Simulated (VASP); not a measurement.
# CaAg2Ge2 (I4/mmm) in VASP: single point with r2SCAN

Aim: the single point of CaAg2Ge2 with r2SCAN.

Everything below comes from runs of VASP 6.6.1. Logs are shortened: lines on timing, memory, paths and dates and some standing lists are left out, and cuts for length are marked.

## Step 1: The cell of the first run

The structure is tetragonal, space group I4/mmm (No. 139). The conventional cell has a = 4.387 Å, b = 4.387 Å, c = 11.307 Å, α = 90.00°, β = 90.00°, γ = 90.00°. Within 3.4 Å of Ge (site symmetry 4mm) lie 1 Ge at 2.58 Å and 4 Ag at 2.68 Å and 4 Ca at 3.36 Å. Within 4.4 Å of Ca (site symmetry 4/mmm) lie 10 Ge at 3.36 to 4.36 Å and 8 Ag at 3.58 Å and 4 Ca at 4.39 Å. Ag (site symmetry -4m2) has 4 Ge at 2.68 Å and 4 Ag at 3.10 Å and 4 Ca at 3.58 Å within 3.6 Å.

## Step 2: Single point, r2SCAN

Contents of POSCAR:

```
CaAg2Ge2
1.0
    0.0000000000      4.3871940000      0.0000000000
    4.3871940000      0.0000000000      0.0000000000
    2.1935970000      2.1935970000     -5.6533320000
Ge Ca Ag
2 1 2
Direct
    0.3860000000      0.3860000000      0.2280000000
    0.6140000000      0.6140000000      0.7720000000
    0.0000000000      0.0000000000      0.0000000000
    0.7500000000      0.2500000000      0.5000000000
    0.2500000000      0.7500000000      0.5000000000
```

Contents of INCAR.step1:

```
SYSTEM = CaAg2Ge2
  PREC = Accurate
  ENCUT = 520
  ISMEAR = -1
  SIGMA = 0.1434
  LREAL = .False.
  LASPH = .True.
  NELM = 60
  NBANDS = 38
  GGA = PE
  ALGO = Normal
  EDIFF = 1E-4
  LWAVE = .True.
  LCHARG = .False.
```

Contents of INCAR.step2:

```
SYSTEM = CaAg2Ge2
  PREC = Accurate
  ENCUT = 520
  EDIFF = 1E-6
  ISMEAR = -1
  SIGMA = 0.1434
  LREAL = .False.
  LASPH = .True.
  NELM = 60
  ALGO = Normal
  ISIF = 2
  LWAVE = .False.
  LCHARG = .True.
  METAGGA = R2SCAN
  LMIXTAU = .True.
  LELF = .True.
  LVHAR = .True.
  NBANDS = 38
  ISTART = 1
```

Contents of KPOINTS:

```
regular mesh
0
Gamma
  8 8 8
  0 0 0
```

Potentials or basis: VASP PAW PBE potentials, release 64 (Ge_d, Ca_sv, Ag).

Started as:

```console
$ cat potpaw_PBE.64/Ge_d/POTCAR potpaw_PBE.64/Ca_sv/POTCAR potpaw_PBE.64/Ag/POTCAR > POTCAR
$ cp INCAR.step1 INCAR
$ mpirun -np 1 vasp_std > vasp.out
$ cp INCAR.step2 INCAR
$ mpirun -np 1 vasp_std > vasp.out
```

OUTCAR:

```text
SYSTEM = CaAg2Ge2
   PREC = Accurate
   ENCUT = 520
   EDIFF = 1E-6
   ISMEAR = -1
   LREAL = .False.
   LASPH = .True.
   NELM = 60
   ISIF = 2
   METAGGA = R2SCAN
   ISTART = 1

 ion  position               nearest neighbor table
   1  0.386  0.386  0.228-   2 2.58   4 2.68   5 2.68   5 2.68   4 2.68
   2  0.614  0.614  0.772-   1 2.58   4 2.68   5 2.68   4 2.68   5 2.68
   3  0.000  0.000  0.000-
   4  0.750  0.250  0.500-   1 2.68   2 2.68   1 2.68   2 2.68   5 3.10   5 3.10   5 3.10   5 3.10

   5  0.250  0.750  0.500-   1 2.68   2 2.68   1 2.68   2 2.68   4 3.10   4 3.10   4 3.10   4 3.10

  LATTYP: Found a body centered tetragonal cell.
 ALAT       =     4.3871940000
 C/A-ratio  =     2.5771971789

  Lattice vectors:

 A1 = (  -2.1935970000,   2.1935970000,   5.6533320000)
 A2 = (   2.1935970000,  -2.1935970000,   5.6533320000)
 A3 = (   2.1935970000,   2.1935970000,  -5.6533320000)

Analysis of symmetry for initial positions (statically):
=====================================================================
 Subroutine PRICEL returns:
 Original cell was already a primitive cell.

 Routine SETGRP: Setting up the symmetry group for a
 body centered tetragonal supercell.

 Subroutine GETGRP returns: Found 16 space group operations
 (whereof 16 operations were pure point group operations)
 out of a pool of 16 trial point group operations.

The static configuration has the point symmetry D_4h.

Analysis of symmetry for dynamics (positions and initial velocities):
=====================================================================
 Subroutine PRICEL returns:
 Original cell was already a primitive cell.

 Routine SETGRP: Setting up the symmetry group for a
 body centered tetragonal supercell.

 Subroutine GETGRP returns: Found 16 space group operations
 (whereof 16 operations were pure point group operations)
 out of a pool of 16 trial point group operations.

The dynamic configuration has the point symmetry D_4h.

 Subroutine INISYM returns: Found 16 space group operations
 (whereof 16 operations are pure point group operations),
 and found     1 'primitive' translations

----------------------------------------------------------------------------------------

                                     Primitive cell

  volume of cell :     108.8123

  direct lattice vectors                    reciprocal lattice vectors
     0.000000000  4.387194000  0.000000000     0.000000000  0.227936125  0.088443417
     4.387194000  0.000000000  0.000000000     0.227936125  0.000000000  0.088443417
     2.193597000  2.193597000 -5.653332000     0.000000000  0.000000000 -0.176886834

  length of vectors
     4.387194000  4.387194000  6.448557846     0.244493589  0.244493589  0.176886834

  position of ions in fractional coordinates (direct lattice)
     0.386000000  0.386000000  0.228000000
     0.614000000  0.614000000  0.772000000
     0.000000000  0.000000000  0.000000000
     0.750000000  0.250000000  0.500000000
     0.250000000  0.750000000  0.500000000

  ion indices of the primitive-cell ions
   primitive index   ion index
                 1           1
                 2           2
                 3           3
                 4           4
                 5           5

----------------------------------------------------------------------------------------

 KPOINTS: regular mesh

Automatic generation of k-mesh.
 Grid dimensions read from file:
 generate k-points for:    8    8    8

 Generating k-lattice:

  Cartesian coordinates                     Fractional coordinates (reciprocal lattice)
     0.000000000  0.028492016  0.011055427     0.125000000  0.000000000  0.000000000
     0.028492016  0.000000000  0.011055427     0.000000000  0.125000000  0.000000000
     0.000000000  0.000000000 -0.022110854     0.000000000  0.000000000  0.125000000

  Length of vectors
     0.030561699  0.030561699  0.022110854

  Shift w.r.t. Gamma in fractional coordinates (k-lattice)
     0.000000000  0.000000000  0.000000000

 Subroutine IBZKPT returns following result:
 ===========================================

 Found     59 irreducible k-points:

 Following reciprocal coordinates:
            Coordinates               Weight
  0.000000  0.000000  0.000000      1.000000
  0.125000  0.000000  0.000000      8.000000
  0.250000  0.000000  0.000000      8.000000
  0.375000  0.000000 -0.000000      8.000000
  0.500000  0.000000  0.000000      4.000000
  0.125000  0.125000  0.000000      8.000000
[... 16 lines left out ...]
  0.250000  0.000000  0.125000      4.000000
  0.375000  0.000000  0.125000      8.000000
 [... further k-points ...]
   k-points           NKPTS =     59   k-points in BZ     NKDIM =     59   number of bands    NBANDS=     38
   number of dos      NEDOS =    301   number of ions     NIONS =      5
   total plane-waves  NPLWV =  62208
   dimension x,y,z NGX =    36 NGY =   36 NGZ =   48
   dimension x,y,z NGXF=    72 NGYF=   72 NGZF=   96
   ions per type =               2   1   2
   NGX,Y,Z   is equivalent  to a cutoff of  13.64, 13.64, 12.37 a.u.
   NGXF,Y,Z  is equivalent  to a cutoff of  27.28, 27.28, 24.75 a.u.
 SYSTEM =  CaAg2Ge2
   PREC   = accura    normal or accurate (medium, high low for compatibility)
   ISTART =      1    job   : 0-new  1-cont  2-samecut
   ICHARG =      0    charge: 1-file 2-atom 10-const
   ISPIN  =      1    spin polarized calculation?
   LNONCOLLINEAR =      F non collinear calculations
   LSORBIT =      F    spin-orbit coupling
   LASPH  =      T    aspherical Exc in radial PAW
   ENCUT  =  520.0 eV  38.22 Ry    6.18 a.u.   8.16  8.16 11.99*2*pi/ulx,y,z
   NELM   =     60;   NELMIN=  2; NELMDL=  0     # of ELM steps
   EDIFF  = 0.1E-05   stopping-criterion for ELM
   LREAL  =      F    real-space projection
   EDIFFG = 0.1E-04   stopping-criterion for IOM
   NSW    =      0    number of steps for IOM
   IBRION =     -1    ionic relax: 0-MD 1-quasi-New 2-CG
   NFREE  =      0    steps in history (QN), initial steepest desc. (CG)
   ISIF   =      2    stress and relaxation
   ISYM   =      2    0-nonsym 1-usesym 2-fastsym
   POTIM  = 0.5000    time-step for ionic-motion
   TEBEG  =    0.0;   TEEND  =   0.0 temperature during run
   PSTRESS=    0.0 pullay stress
   NELECT =      60.0000    total number of electrons
   NUPDOWN=      -1.0000    fix difference up-down
   EMIN   =  10.00;   EMAX   =-10.00  energy-range for DOS
   EFERMI =   0.00;   METHOD = LEGACY
   ISMEAR =    -1;   SIGMA  =   0.14  broadening in eV -4-tet -1-fermi 0-gaus
   EFERMI_NEDOS =   21; number of points for ismear=-14 and -15
   IALGO  =     38    algorithm
   IMIX   =      4    mixing-type and parameters
     AMIX     =   0.40;   BMIX     =  1.00
     AMIX_MAG =   1.60;   BMIX_MAG =  1.00
  volume/ion in A,a.u.               =      21.76       146.86
  Fermi-wavevector in a.u.,A,eV,Ry     =   1.342453  2.536869 24.520160  1.802181
  Thomas-Fermi vector in A             =   2.470606
   LORBIT       =      0    0 simple, 1 ext, 2 COOP (PROOUT), +10 PAW based schemes
   METAGGA = R2SCAN    functional components
   LHFCALC =     F    Hartree Fock is set to
   AEXX    =    0.0000 exact exchange contribution
   IVDW    =     0    specifies the selected vdW correction
   LEPSILON=     F    determine dielectric tensor
   LRPA    =     F    only Hartree local field effects (RPA)
 non-spin polarized calculation
  energy-cutoff  :      520.00
  volume of cell :      108.81
 maximum number of plane-waves:      2950
 NGX is ok and might be reduce to    36
   NGX = 17   NGY = 17   NGZ = 23

 number of electron      59.9999990 magnetization

 Free energy of the ion-electron system (eV)
  ---------------------------------------------------
  ext. energy  EPLUGINS =         0.00000000
  ---------------------------------------------------
  free energy    TOTEN  =       -79.02575502 eV

  energy without entropy =      -78.91020259  energy(sigma->0) =      -78.96797880

 E-fermi :   5.4625     XC(G=0): -11.2437

 val. band max:        5.4378363186   @ k =  -0.2500   0.0000   0.3750
 cond. band min:       5.4750858432   @ k =  -0.2500   0.1250   0.0000
 fundamental gap:      0.0372495246
 Fermi energy:         5.4624584627

 k-point     1 :       0.0000    0.0000    0.0000
  band No.  band energies     occupation
      1     -37.7272      2.00000
      2     -19.5559      2.00000
      3     -19.4964      2.00000
      4     -19.4964      2.00000
      5     -19.4432      2.00000
      6     -19.4368      2.00000
[... 30 lines left out ...]
     37       9.7466      0.00000
     38      10.4013      0.00000

 k-point     2 :       0.1250    0.0000    0.0000
  band No.  band energies     occupation
      1     -37.7271      2.00000
      2     -19.5558      2.00000
      3     -19.4965      2.00000
      4     -19.4964      2.00000
      5     -19.4431      2.00000
      6     -19.4371      2.00000
[... 30 lines left out ...]
     37       9.8250      0.00000
     38      10.3186      0.00000

 k-point     3 :       0.2500    0.0000    0.0000
  band No.  band energies     occupation
      1     -37.7268      2.00000
      2     -19.5557      2.00000
      3     -19.4968      2.00000
      4     -19.4963      2.00000
      5     -19.4429      2.00000
      6     -19.4378      2.00000
[... 30 lines left out ...]
     37      10.0700      0.00000
     38      10.2456      0.00000

 k-point     4 :       0.3750    0.0000   -0.0000
  band No.  band energies     occupation
      1     -37.7264      2.00000
      2     -19.5555      2.00000
      3     -19.4970      2.00000
      4     -19.4961      2.00000
      5     -19.4426      2.00000
      6     -19.4386      2.00000
[... 30 lines left out ...]
     37      10.0849      0.00000
     38      10.5290      0.00000
[... 703 lines left out ...]
      4     -19.4965      2.00000
      5     -19.4435      2.00000
      6     -19.4366      2.00000
[... 30 lines left out ...]
     37       9.8172      0.00000
     38      10.3465      0.00000

 k-point    23 :       0.2500    0.0000    0.1250
  band No.  band energies     occupation
      1     -37.7268      2.00000
      2     -19.5556      2.00000
      3     -19.4967      2.00000
      4     -19.4962      2.00000
      5     -19.4427      2.00000
      6     -19.4380      2.00000
[... 30 lines left out ...]
     37      10.2412      0.00000
     38      10.3703      0.00000

 k-point    24 :       0.3750    0.0000    0.1250
  band No.  band energies     occupation
      1     -37.7264      2.00000
      2     -19.5555      2.00000
      3     -19.4969      2.00000
      4     -19.4961      2.00000
      5     -19.4425      2.00000
      6     -19.4387      2.00000
[... 30 lines left out ...]
     37      10.1375      0.00000
     38      10.7077      0.00000

 [... further k-points ...]
[... 5 lines left out ...]
  --------------------------------------------------------------------------------------
  -------------------------------------------------------------------------------------
  Total       -2.0060041     -2.0060041     -4.0990030      0.0000000      0.0000000      0.0000000
  in kB      -29.5368530    -29.5368530    -60.3546377      0.0000000      0.0000000      0.0000000
  external PRESSURE =     -39.8094479 kB  Pullay stress =       0.0000000 kB

 VOLUME and BASIS-vectors are now :
 -----------------------------------------------------------------------------
  energy-cutoff  :      520.00
  volume of cell :      108.81
      direct lattice vectors                 reciprocal lattice vectors
     0.000000000  4.387194000  0.000000000     0.000000000  0.227936125  0.088443417
     4.387194000  0.000000000  0.000000000     0.227936125  0.000000000  0.088443417
     2.193597000  2.193597000 -5.653332000     0.000000000  0.000000000 -0.176886834

 POSITION                                       TOTAL-FORCE (eV/Angst)
 -----------------------------------------------------------------------------------
      2.19360      2.19360     -1.28896        -0.000000     -0.000000      0.596236
      4.38719      4.38719     -4.36437         0.000000      0.000000     -0.596236
      0.00000      0.00000      0.00000        -0.000000      0.000000      0.000000
      2.19360      4.38719     -2.82667         0.000000     -0.000000      0.000000
      4.38719      2.19360     -2.82667         0.000000     -0.000000      0.000000
 -----------------------------------------------------------------------------------
    total drift:                                0.000000      0.000000     -0.000000

  FREE ENERGIE OF THE ION-ELECTRON SYSTEM (eV)
  ---------------------------------------------------
  free  energy   TOTEN  =       -79.0257550203 eV

  energy  without entropy=      -78.9102025889  energy(sigma->0) =      -78.96797880
```

Wall time 23 min (1 thread of Intel Xeon 8259CL, shared host); peak memory 0.42 GiB.

What came out:

| Property | Result |
| --- | --- |
| Free energy | -79.0258 eV |
| Pressure | -4.0 GPa |
| Largest force | 0.596 eV/Å |
| Band gap on the k mesh | zero (bands 30 and 31 overlap by 2.90 eV) |

Forces in eV/Å, atoms in the order of the input:
```
Ge   0.000  0.000  0.596
Ge   0.000  0.000 -0.596
Ca   0.000  0.000  0.000
Ag   0.000  0.000  0.000
Ag   0.000  0.000  0.000
```

Caveat: the cell stands under tension; the PAW data sets were made with another functional, which shifts forces and pressure a little.
